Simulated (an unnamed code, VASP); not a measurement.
**TaNiGe2TeP4Se (1T-NiSeTe under TaGe2P4, AB): VASP beside the unnamed code**

Wanted: the spread between two codes on one cell, functional and k mesh. The cell is taken from a series of runs on this material, whose earlier steps may have relaxed, scaled, displaced or heated it; both programs get it as it stands.

Calculated with the unnamed code; plane waves, with VASP 6.6.1 beside it; PBE with D3(BJ).

**1. The structure**

The cell holds 10 atoms: 1 Te, 1 Ni, 1 Se, 4 P, 2 Ge and 1 Ta. Its edges and angles: a = 3.585 Å, b = 3.585 Å, c = 33.383 Å, α = 90.0°, β = 90.0°, γ = 120.0°. Vacuum lies along c.

**2. The unnamed code: single point, PBE with D3(BJ)**

The unnamed code runs on its default PAW (the set named soft_2) files.

With cell and atoms fixed, the geometry can't cause a difference; cores, projectors, grids and the points listed under the comparison can.

Input file input.yaml:

```yaml
crystal:
  lattice:
    - [3.5849027744, 0.0, 0.0]
    - [-1.7924513872, 3.1046168727, 0.0]
    - [0.0, 0.0, 33.3832155913]
  atoms:
    - { symbol: Te, position: [0.6666666667, 0.3333333333, 0.2695965574] }
    - { symbol: Ni, position: [0.0, 0.0, 0.3131196131] }
    - { symbol: Se, position: [0.3333333333, 0.6666666667, 0.3492650524] }
    - { symbol: P, position: [0.3333333333, 0.6666666667, 0.4410110311] }
    - { symbol: Ge, position: [0.6666666667, 0.3333333333, 0.4734592302] }
    - { symbol: P, position: [0.6666666667, 0.3333333333, 0.5433519089] }
    - { symbol: Ta, position: [0.3333333333, 0.6666666667, 0.5855424039] }
    - { symbol: P, position: [0.6666666667, 0.3333333333, 0.6285267167] }
    - { symbol: Ge, position: [0.6666666667, 0.3333333333, 0.6982811931] }
    - { symbol: P, position: [0.3333333333, 0.6666666667, 0.7304034426] }
kpoints:
  mp_grid: { grid: [18, 18, 1] }
  band_path:
    path: [[0, 0, 0], [0.5, 0, 0], [0.33333333, 0.33333333, 0], [0, 0, 0]]
    npoints: 16
hamiltonian:
  xc: pbe
  dispersion: d3bj
scf:
  occupations: { method: fermi_dirac, width: 0.05 }
  convergence: { dr2_threshold: 1.0e-10 }
efield:
  axis: 3
  dipole_correction: true
  ramp_position: 0.97
  ramp_width: 0.06
  amplitude: 0
output:
  dos: { projected: true, e_range: [-6, 5] }
  bader: true
  write_potential: true
  write_density: true
  volumetric_format: npy
  elf: true
```

Command:

```console
$ dft run input.yaml --threads 4 --pin off --max-ram 12288MiB --backend cpu --events-out ev --progress --plain --runs-dir out
```

Numbers of over 12 decimals in the logs are rounded to 6 here.

The program printed:

```text
Engine: dft, aarch64-unknown-linux-gnu
Pseudopotentials: kind: paw
Pseudopotential: Te, paw, valence charge 16, recommended cutoff 420 eV (normal), Te.paw
Pseudopotential: Ni, paw, valence charge 18, recommended cutoff 420 eV (normal), Ni.paw
Pseudopotential: Se, paw, valence charge 16, recommended cutoff 420 eV (normal), Se.paw
Pseudopotential: P, paw, valence charge 5, recommended cutoff 420 eV (normal), P.paw
Pseudopotential: Ge, paw, valence charge 14, recommended cutoff 420 eV (normal), Ge.paw
Pseudopotential: Ta, paw, valence charge 13, recommended cutoff 420 eV (normal), Ta.paw
Functional definition: PBE
  parameter kappa = 0.804
  parameter beta = 0.066725
  exchange = pbe_x(kappa = kappa, mu = beta*pi^2/3)
  correlation = pbe_c(beta = beta)
Crystal: 10 atoms, lattice volume = 371.547 Å³
Basis set: ecut = 420 eV, 7137 PW (Γ)
Bands: 67, of which v1, the nominal top of the filled ones, is band 56 counted from 1 (55 counted from 0)
Symmetry: 6 space group operations
Space group: P3m1 (ITA 156), of the structure as read, at distance tolerance 7.2e-5 Å
k-points: 37 of 324 (time reversal used)
Non-local potential: Te, projectors of the file, l = 0: 2, l = 1: 2, l = 2: 2, l = 3: 2
Non-local potential: Ni, projectors of the file, l = 0: 3, l = 1: 2, l = 2: 3, l = 3: 1
Non-local potential: Se, projectors of the file, l = 0: 2, l = 1: 2, l = 2: 3, l = 3: 1
Non-local potential: P, projectors of the file, l = 0: 2, l = 1: 2, l = 2: 2
Non-local potential: Ge, projectors of the file, l = 0: 2, l = 1: 2, l = 2: 3, l = 3: 1
Non-local potential: Ta, projectors of the file, l = 0: 3, l = 1: 2, l = 2: 2, l = 3: 1
PAW form: soft (Blöchl's): semilocal exchange-correlation on the pseudo side does not see the compensation charge
PAW one-centre angular grid: Te, 590 points (default); XC on 64 Gauss nodes
PAW one-centre angular grid: Ni, 590 points (default); XC on 64 Gauss nodes
PAW one-centre angular grid: Se, 590 points (default); XC on 64 Gauss nodes
PAW one-centre angular grid: P, 110 points (default); XC on 64 Gauss nodes
PAW one-centre angular grid: Ge, 590 points (default); XC on 64 Gauss nodes
PAW one-centre angular grid: Ta, 590 points (default); XC on 64 Gauss nodes
Initial density: superposition of atomic densities (neutral atoms: chi_scale 0, normalization atom), corrected by the library's trained network
Initial wavefunctions: pseudopotential atomic-orbital guess
Functional: x = pbe(κ = 0.804, μ = 0.219515), c = pbe(β = 0.066725)
SCF iter   1: F=—  HF=-39839.209709 eV  |F-HF|=—  |Δ(HF+E_count)|=         —  Δρ=8.04e-3  dr2=6.05e0  ethr=1.77e-3  p=-0.022 e·Å  D=-1.09e-2 V/Å  ΔV_dip=0.36 eV  dr2_dipole=3.55e0  V_vac-E_F(+/−)=5.09/4.72 eV  ⟨swp⟩=8.4  Hψ=11008  notcnv=0  defer=36
efield: sawtooth ramp at fractional position 0.9700 (set: `efield.ramp_position`, or a place that a band, a saddle search or an elastic batch's reference lends), width 0.0600; the density the first Hamiltonian is built on has a dipole p = -0.022 e·Å; the dipole correction subtracts the counter field D = -1.09e-2 V/Å, which shifts the + side's vacuum level by +0.36 eV against the − side's; the planar-averaged density in the ramp window peaks in size at 2.4e-5 e/Å³
preconditioner: auto → LDOS  [metal: Δε(μ)=0.006 eV  Ē_g=7.753 eV  σ=0.050 eV  W_gap=0.03  n_scr=76 (ndim 8)  ℏωp=14.3 eV  f_vac=0.441  D(μ)=2.69/eV (n_scr^D=12)  β→1.0]
SCF iter   2: F=—  HF=-39839.123243 eV  |F-HF|=—  |Δ(HF+E_count)|=   8.65e-2  Δρ=5.85e-3  dr2=9.01e-1  ethr=1.77e-3  p=-0.095 e·Å  D=-4.62e-2 V/Å  ΔV_dip=1.54 eV  dr2_dipole=5.12e-1  V_vac-E_F(+/−)=5.65/4.10 eV  ⟨swp⟩=2.1  Hψ=3066  notcnv=0  defer=96
SCF iter   3: F=—  HF=-39839.110634 eV  |F-HF|=—  |Δ(HF+E_count)|=   1.26e-2  Δρ=2.44e-3  dr2=1.26e-1  ethr=8.12e-4  p=-0.069 e·Å  D=-3.35e-2 V/Å  ΔV_dip=1.12 eV  dr2_dipole=6.76e-2  V_vac-E_F(+/−)=5.43/4.31 eV  ⟨swp⟩=2.2  Hψ=2579  notcnv=0  defer=117
SCF iter   4: F=—  HF=-39839.108424 eV  |F-HF|=—  |Δ(HF+E_count)|=   2.21e-3  Δρ=6.31e-4  dr2=3.13e-3  ethr=1.14e-4  p=-0.072 e·Å  D=-3.52e-2 V/Å  ΔV_dip=1.18 eV  dr2_dipole=1.74e-3  V_vac-E_F(+/−)=5.47/4.29 eV  ⟨swp⟩=2.0  Hψ=2747  notcnv=0  defer=119
SCF iter   5: F=—  HF=-39839.108216 eV  |F-HF|=—  |Δ(HF+E_count)|=   2.08e-4  Δρ=1.85e-4  dr2=6.56e-4  ethr=2.82e-6  p=-0.074 e·Å  D=-3.61e-2 V/Å  ΔV_dip=1.20 eV  dr2_dipole=1.55e-4  V_vac-E_F(+/−)=5.49/4.28 eV  ⟨swp⟩=1.8  Hψ=2940  notcnv=0  defer=119
SCF iter   6: F=—  HF=-39839.108229 eV  |F-HF|=—  |Δ(HF+E_count)|=   1.31e-5  Δρ=1.01e-4  dr2=4.99e-5  ethr=5.91e-7  p=-0.074 e·Å  D=-3.61e-2 V/Å  ΔV_dip=1.20 eV  dr2_dipole=3.36e-8  V_vac-E_F(+/−)=5.49/4.29 eV  ⟨swp⟩=1.6  Hψ=2441  notcnv=0  defer=119
SCF iter   7: F=—  HF=-39839.108235 eV  |F-HF|=—  |Δ(HF+E_count)|=   5.26e-6  Δρ=2.13e-5  dr2=3.17e-6  ethr=4.49e-8  p=-0.074 e·Å  D=-3.61e-2 V/Å  ΔV_dip=1.21 eV  dr2_dipole=6.66e-8  V_vac-E_F(+/−)=5.49/4.29 eV  ⟨swp⟩=2.0  Hψ=3204  notcnv=0  defer=119
SCF iter   8: F=—  HF=-39839.108212 eV  |F-HF|=—  |Δ(HF+E_count)|=   2.26e-5  Δρ=7.03e-6  dr2=1.94e-6  ethr=2.85e-9  p=-0.074 e·Å  D=-3.61e-2 V/Å  ΔV_dip=1.20 eV  dr2_dipole=5.30e-7  V_vac-E_F(+/−)=5.49/4.29 eV  ⟨swp⟩=2.0  Hψ=3467  notcnv=0  defer=119
SCF iter   9: F=—  HF=-39839.108212 eV  |F-HF|=—  |Δ(HF+E_count)|=   6.21e-8  Δρ=1.95e-6  dr2=3.49e-8  ethr=1.75e-9  p=-0.074 e·Å  D=-3.61e-2 V/Å  ΔV_dip=1.20 eV  dr2_dipole=8.82e-9  V_vac-E_F(+/−)=5.49/4.29 eV  ⟨swp⟩=1.0  Hψ=2353  notcnv=0  defer=119
SCF iter  10: F=—  HF=-39839.108212 eV  |F-HF|=—  |Δ(HF+E_count)|=   5.70e-8  Δρ=5.77e-7  dr2=1.91e-9  ethr=3.14e-11  p=-0.074 e·Å  D=-3.61e-2 V/Å  ΔV_dip=1.20 eV  dr2_dipole=1.98e-12  V_vac-E_F(+/−)=5.49/4.29 eV  ⟨swp⟩=2.1  Hψ=3266  notcnv=0  defer=119
SCF iter  11: F=—  HF=-39839.108212 eV  |F-HF|=—  |Δ(HF+E_count)|=   7.27e-9  Δρ=2.00e-7  dr2=6.92e-10  ethr=1.72e-12  p=-0.074 e·Å  D=-3.61e-2 V/Å  ΔV_dip=1.20 eV  dr2_dipole=1.42e-10  V_vac-E_F(+/−)=5.49/4.29 eV  ⟨swp⟩=2.1  Hψ=4029  notcnv=0  defer=119
SCF iter  12: F=-39839.108212 eV  HF=-39839.108212 eV  |F-HF|=5.09e-11  |Δ(HF+E_count)|=  3.13e-10  Δρ=6.38e-8  dr2=5.56e-11  ethr=1.00e-12  p=-0.074 e·Å  D=-3.61e-2 V/Å  ΔV_dip=1.20 eV  dr2_dipole=2.29e-12  V_vac-E_F(+/−)=5.49/4.29 eV  ⟨swp⟩=11.3  Hψ=10105  notcnv=0
SCF 1 converged in 12 iterations: F = -39839.108212 eV  dr2 = 5.56e-11
  greatest PAW one-centre occupation: 1.000 electrons in one spin orbital (limit 2), on the Ni atom at site 1 (counted from 0), in its partial waves of l = 1
NSCF: frozen V_eff on 49 k-points
efield: sawtooth ramp at fractional position 0.9700 (kept from the solve that this one continues, or follows in the run), width 0.0600; the density the first Hamiltonian is built on has a dipole p = -0.074 e·Å; the dipole correction subtracts the counter field D = -3.61e-2 V/Å, which shifts the + side's vacuum level by +1.20 eV against the − side's; the planar-averaged density in the ramp window peaks in size at 2.4e-5 e/Å³
WARN: The output density's exchange-correlation potential varies sharply where the density is thin. Do not read a vacuum level from v_tot or v_xc, or from such a field of the output density. On a cell that repeats whose density bears no net charge and no dipole along the vacuum's axis use v_es (v_loc + v_h of the components); under efield.dipole_correction with no amplitude use v_es + v_field, which holds any externa [...]
SCF converged after 12 iterations
Free energy (F): -39839.108212 eV
Harris-Foulkes:  -39839.108212 eV  (|F-HF|=5.09e-11)
Internal energy: -39839.071296 eV  (E = F + TS)
E sigma→0 (E₀):  -39839.089754 eV
Entropy (-TS):   -0.036916 eV (-3.692 meV/atom)
Fermi energy:    3.058258 eV
Dipole field:    D = -0.036086 V/Å  (p = -0.074095 e·Å, saw-weighted, corrected)
Work function:   Φ+ = 5.4923 eV   Φ− = 4.2876 eV
Levels:          The Fermi level and band energies are counted from a zero that moves with the ramp; work functions are not
--- Per-component energies (eV) ---
  E_band       = -2218.572457
  E_kinetic    = 1453.191312
  E_local      = -138090.622704  (includes V_loc(G=0)·N_el)
  E_nonlocal   = 720.412353
  E_hartree    = 68026.188703
  E_xc         = -929.222615
  E_vxc        = -888.476400  (∫ρ·V_xc dr)
  E_paw        = -22920.171465  (= ΣΔE_a)
  E_vpaw       = -1460.363039  (= ΣTr[D̂ρ^β])
  E_aug_tail   = 0.000573  (compensation charges beyond the density's cutoff)
  E_efield     = 0.001337  (sawtooth field / dipole correction)
  E_vefield    = -5.092075  (∫n·V_field dr)
  E_ewald      = 51904.671468
  E_disp       = -3.520259  (pairwise vdW)
  E_smearing   = -0.036916  (= −TS)
  E_closure    = 0.000000  (closes the sum)
  Σ components = -39839.108212   (vs F -39839.108212, Δ=0.00e0)
--- Band table (eV; the first three rows and the last of 37) ---
  k-point 0: bands = [... 52 lower, 2.8397, 3.2901, 3.2901, 3.7496, 4.9449, 4.9449, 5.1166, 5.6086, ... 7 higher]
  k-point 1: bands = [... 52 lower, 2.8518, 3.1028, 3.2278, 3.7616, 4.6860, 4.9075, 5.3817, 5.8326, ... 7 higher]
  k-point 2: bands = [... 52 lower, 2.5236, 2.9701, 3.0488, 3.7031, 4.1102, 4.8154, 5.4554, 5.7582, ... 7 higher]
  k-point 36: bands = [... 52 lower, 1.2806, 1.6997, 2.1970, 3.2171, 3.6409, 3.8536, 4.5594, 4.6589, ... 7 higher]
--- Bader charges: 10 sites ---
  site symbol  charge [e]  shift [e]
     0     Te      0.0345     0.0034
     1     Ni      0.1931     0.0053
     2     Se     -0.2257     0.0020
     3      P     -0.4837     0.0021
     4     Ge      0.6500     0.0033
     5      P     -0.9221     0.0048
     6     Ta      1.5055     0.0069
     7      P     -0.9291     0.0044
     8     Ge      0.6591     0.0033
     9      P     -0.4816     0.0023
  estimated error of the sums over rays = 7.3e-4 e
```

Wall time 83 s (4 threads of Arm Neoverse V1, shared host); peak memory 1.6 GiB.

(Part 1 of 2 ends here.)

[Lines on the potential files, build, host, timing and source positions are cut from VASP's logs without a mark.]

[Logs are printed without paths, hosts, clocks, repeated set-up lines and the standing remarks that a program may print on its own settings, such as how far it seeks lower states.]

[Hosts, paths, dates, database ids (printed as entryN), source tags and the programs' standing remarks are cut or masked in the printed files.]

[VASP runs that did not converge can be left out without a line of their own.]
